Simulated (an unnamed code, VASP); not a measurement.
# Cross-check of NiSe2 (1T-NiSe2, 2 layers, AA stacking) between VASP and the unnamed code, part 2 of 2

Wanted: the spread between two codes on one cell, functional and k mesh. The structure shown is the start of the unnamed-code relaxation below; VASP solves that cell, so the two are compared at the walk's first step.

VASP 6.6.1 and the unnamed code.

So far: Set-up; the unnamed code: relaxation, PBE with D3(BJ); VASP: single point, PBE with D3(BJ), start cell.

**3. VASP: single point, PBE with D3(BJ), start cell (continued)**

Level of this step: PBE with D3(BJ), no spin polarisation; plane waves and PAW (Se, Ni) (VASP).

Numbers of over 12 decimals in the logs are rounded to 6 here.

From OUTCAR (step 3):

```text
ion  position               nearest neighbor table
   1  0.667  0.333  0.343-   5 2.34   5 2.34   5 2.34
   2  0.333  0.667  0.433-   5 2.34   5 2.34   5 2.34
   3  0.667  0.333  0.567-   6 2.34   6 2.34   6 2.34
   4  0.333  0.667  0.657-   6 2.34   6 2.34   6 2.34
   5  0.000  0.000  0.388-   1 2.34   2 2.34   1 2.34   1 2.34   2 2.34   2 2.34
   6  0.000  0.000  0.612-   4 2.34   3 2.34   4 2.34   4 2.34   3 2.34   3 2.34

  LATTYP: Found a hexagonal cell.
 ALAT       =     3.5500000000
 C/A-ratio  =     6.9811177465

 Subroutine GETGRP returns: Found 12 space group operations
 (whereof 12 operations were pure point group operations)

The static configuration has the point symmetry D_3d.

 Found     19 irreducible k-points:

   k-points           NKPTS =     19   k-points in BZ     NKDIM =     19   number of bands    NBANDS=     28

   dimension x,y,z NGX =    28 NGY =   28 NGZ =  192
   dimension x,y,z NGXF=    56 NGYF=   56 NGZF=  384

   ENCUT  =  520.0 eV  38.22 Ry    6.18 a.u.   6.60  6.60 46.08*2*pi/ulx,y,z

   NELECT =      44.0000    total number of electrons

 k-points in reciprocal lattice and weights: Automatic mesh
   0.00000000  0.00000000  0.00000000       0.007
   0.08333333  0.00000000  0.00000000       0.042
   0.16666667  0.00000000  0.00000000       0.042
   0.25000000  0.00000000  0.00000000       0.042
   0.33333333  0.00000000  0.00000000       0.042
   0.41666667  0.00000000  0.00000000       0.042
   0.50000000  0.00000000  0.00000000       0.021
   0.08333333  0.08333333  0.00000000       0.042
   0.16666667  0.08333333  0.00000000       0.083
[...]
0.33333333  0.25000000  0.00000000       0.083
   0.33333333  0.33333333  0.00000000       0.014

 dipolmoment           0.000000      0.000000     -0.000000 electrons x Angstroem

 average (electrostatic) potential at core
       1 -59.4924       2 -59.5701       3 -59.5701       4 -59.4924       5 -92.9017
       6 -92.9017

 E-fermi :  -0.4457

 k-point     1 :       0.0000    0.0000    0.0000
  band No.  band energies     occupation
    ...
     18      -0.9333      1.99988
     19      -0.9333      1.99988
     20      -0.8911      1.99973
     21      -0.8911      1.99973
     22      -0.7032      1.98845
     23       0.8050      0.00000
     24       0.8050      0.00000
     25       0.8678      0.00000
     26       0.8678      0.00000
     27       3.7124      0.00000
    ...

 k-point     2 :       0.0833    0.0000    0.0000
  band No.  band energies     occupation
    ...
     18      -1.2947      2.00000
     19      -1.2524      2.00000
     20      -1.0842      1.99999
     21      -1.0332      1.99998
     22      -0.5594      1.81326
     23       0.4697      0.00000
     24       0.5772      0.00000
     25       0.7999      0.00000
     26       0.8755      0.00000
     27       3.8628      0.00000
    ...

 k-point     3 :       0.1667    0.0000    0.0000
  band No.  band energies     occupation
    ...
     18      -1.7194      2.00000
     19      -1.4730      2.00000
     20      -1.4155      2.00000
     21      -1.1706      2.00000
     22      -0.4614      1.15537
     23      -0.2089      0.01740
     24      -0.0117      0.00034
     25       0.7972      0.00000
     26       0.9023      0.00000
     27       4.1868      0.00000
    ...

 Edisp (eV)   -1.87845

  Total       2.87243     2.87243     4.37387     0.00000     0.00000     0.00000
  in kB      17.01453    17.01453    25.90810     0.00000     0.00000     0.00000
  external pressure =       19.98 kB  Pullay stress =        0.00 kB

  energy-cutoff  :      520.00
  volume of cell :      270.48
      direct lattice vectors                 reciprocal lattice vectors
     3.550000000  0.000000000  0.000000000     0.281690141  0.162633888  0.000000000
    -1.775000000  3.074390000  0.000000000     0.000000000  0.325267777  0.000000000
     0.000000000  0.000000000 24.782968000     0.000000000  0.000000000  0.040350292

 POSITION                                       TOTAL-FORCE (eV/Angst)
 -----------------------------------------------------------------------------------
      1.77500      1.02480      8.50000         0.000000      0.000000     -1.249477
     -0.00000      2.04959     10.74148         0.000000      0.000000      1.314272
      1.77500      1.02480     14.04148        -0.000000      0.000000     -1.314272
     -0.00000      2.04959     16.28297         0.000000     -0.000000      1.249477
      0.00000      0.00000      9.62074         0.000000      0.000000      0.179770
      0.00000      0.00000     15.16223         0.000000     -0.000000     -0.179770
 -----------------------------------------------------------------------------------
    total drift:                               -0.000000     -0.000000      0.000000

  FREE ENERGIE OF THE ION-ELECTRON SYSTEM (eV)
  ---------------------------------------------------
  free  energy   TOTEN  =       -28.0120466755 eV

  energy  without entropy=      -27.9930516016  energy(sigma->0) =      -28.00254914

 vacuum level on the upper side and lower side of the slab         4.342         4.342

 total charge
# of ion       s       p       d       tot
------------------------------------------
    1        1.486   2.263   0.062   3.811
    2        1.489   2.253   0.064   3.805
    3        1.489   2.253   0.064   3.805
    4        1.486   2.263   0.062   3.811
    5        0.486   0.659   8.369   9.514
    6        0.486   0.659   8.369   9.514
--------------------------------------------------
tot          6.921  10.351  16.988  34.260

[... 3 further parts left out ...]
```

This run has no spin polarisation, so a moment on Ni, if there is one, isn't seen.

**4. Side by side**

Known differences besides the potentials themselves: the data sets hold 100 valence electrons in the unnamed code (on its default PAW (the set named soft_2) files) and 44 in VASP; the cutoff is 420 eV in the unnamed code and 520 eV in VASP. Total energies have different zeros and are not compared.

Forces (eV/Å; atoms numbered as in POSCAR):

```csv
atom,"unnamed code x, y, z","VASP x, y, z"
Se1,"0.000, 0.000, -1.250","0.000, 0.000, -1.249"
Se2,"0.000, 0.000, 1.310","0.000, 0.000, 1.314"
Se3,"0.000, 0.000, -1.310","0.000, 0.000, -1.314"
Se4,"0.000, 0.000, 1.250","0.000, 0.000, 1.249"
Ni5,"0.000, 0.000, 0.179","0.000, 0.000, 0.180"
Ni6,"0.000, 0.000, -0.179","0.000, 0.000, -0.180"
```

The forces differ by 1.4 meV/Å r.m.s., which is 0.2 % of the r.m.s. force of 0.607 eV/Å (both taken over all components). Where the cell holds vacuum, a pressure given here is an average over it and none of the material.

**5. Results**

| Quantity | Value |
| --- | --- |
| r.m.s. force difference (single point, PBE with D3(BJ), start cell) | 0.23 % of the r.m.s. force |

The r.m.s. force difference is 0.23 % of the r.m.s. force (single point, PBE with D3(BJ), start cell), within the 3 % picked in this series as the mark of a large difference. The data sets hold unlike numbers of valence electrons (100 in the unnamed code and 44 in VASP), so part of the differences may come from the potentials. Such differences can come from data sets, numerical settings and the points named under the comparisons, not from the functional's error against experiment.

What the underlying runs cost (NiSe2, 6 atoms, k-mesh 12×12×1), on shared hosts:

| program | run | level | cutoff | hardware | wall time |
| --- | --- | --- | --- | --- | --- |
| VASP | SCF | PBE+D3(BJ) | 520 eV | 2 MPI ranks of Intel Xeon Platinum 8488C (Sapphire Rapids) | not given |
| unnamed code | cell relaxation | PBE-D3(BJ) | 420 eV | 4 threads of Arm Neoverse V1 | 66 s |

[Lines on the potential files, build, host, timing and source positions are cut from VASP's logs without a mark.]

[Logs are printed without paths, hosts, clocks, repeated set-up lines and the standing remarks that a program may print on its own settings, such as how far it seeks lower states.]

[Hosts, paths, dates, database ids (printed as entryN), source tags and the programs' standing remarks are cut or masked in the printed files.]

[VASP runs that did not converge can be left out without a line of their own.]
